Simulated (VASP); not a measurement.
# H₂S, self-consistent run: which settings are enough?

H₂S, molecule in box, 3 atoms in the cell. RSCAN; PAW potentials S, H (PBE set). VASP 6.6.1.

Wanted: levels at the zone centre within 0.01 eV.

What the run is for: levels; Accuracy asked: standard.

Levels at the zone centre: counted from the valence top at that point.

POSCAR:
```
H2S
1.0
   11.0000000000      0.0000000000      0.0000000000
    0.0000000000     11.0000000000      0.0000000000
    0.0000000000      0.0000000000     10.0000000000
S H
1 2
Direct
    0.5506772700      0.4636454500      0.5359100000
    0.5145318200      0.5798545500      0.5277600000
    0.4516863600      0.4239636400      0.4708900000
```

The series start from Plane-wave cutoff (eV): 340; Aspherical gradient terms in the spheres (LASPH): yes; Projection operators (LREAL): False; Kinetic-energy density mixed (LMIXTAU): LMIXTAU=True; Placing of the Fermi level (EFERMI): EFERMI=MIDGAP. Each series keeps the choices made before it, and each single choice may use up half of a tolerance.

## Plane-wave cutoff (eV)

| Plane-wave cutoff (eV) | Levels at the zone centre, largest deviation (eV) | SCF iterations |
|---|---|---|
| 260 | 0.013 | 34 |
| 300 | 0.007 | 31 |
| 340 | 0.004 | 30 |
| 390 | 0.002 | 30 |
| 470 | 0.001 | 30 |
| 590 (reference) | 0.000 | 30 |

Chosen: 340, the loosest value from which every tighter one stays within half of the tolerance.

## Aspherical gradient terms in the spheres (LASPH)

| Aspherical gradient terms in the spheres (LASPH) | Levels at the zone centre, largest deviation (eV) | SCF iterations | Time (s) |
|---|---|---|---|
| yes | 0.000 | 30 | 167 |
| no | 0.018 | 31 | 167 |

Chosen: yes; no other choice that stays within half of the tolerance saves 30 % of the time.

## Projection operators (LREAL)

| Projection operators (LREAL) | Levels at the zone centre, largest deviation (eV) | SCF iterations | Time (s) |
|---|---|---|---|
| False | 0.000 | 30 | 167 |
| Auto, ROPT -0.0001 | 0.000 | 30 | 177 |
| Auto, ROPT -0.00025 | 0.000 | 30 | 170 |
| Auto, ROPT -0.0005 | 0.000 | 30 | 192 |
| Auto, ROPT -0.001 | 0.000 | 30 | 170 |

Chosen: False.

A joint check of all choices isn't shown.

## The input

INCAR:
```
  METAGGA = RSCAN
  ISMEAR = 0
  SIGMA = 0.03
  LWAVE = F
  LCHARG = F
  ISIF = 0
  PREC = Accurate
  LASPH = T
  LREAL = F
  ALGO = Normal
  EDIFF = 1E-6
  NELM = 120
  GGA_COMPAT = F
  ENCUT = 340
  EFERMI = MIDGAP
  NELMDL = -8
  LMIXTAU = T
```

KPOINTS:
```
k-points
0
Gamma
  1 1 1
```

Commands:
```
cat potpaw_PBE.64/S/POTCAR potpaw_PBE.64/H/POTCAR > POTCAR
mpirun -np 1 vasp_gam > vasp.out
```

The chosen input took VASP 6.6.1 167 s on 1 core (Intel Xeon Platinum 8375C @ 2.90GHz (Ice Lake)), a shared host.

## An input that fails: smearing far too wide

It runs to its end, but against the unchanged starting input it is off by 0.106 eV in the levels at the zone centre.

Changes against the starting input:
```
- SIGMA = 0.03
- NELM = 120
+ SIGMA = 2.0
+ NELM = 84
```
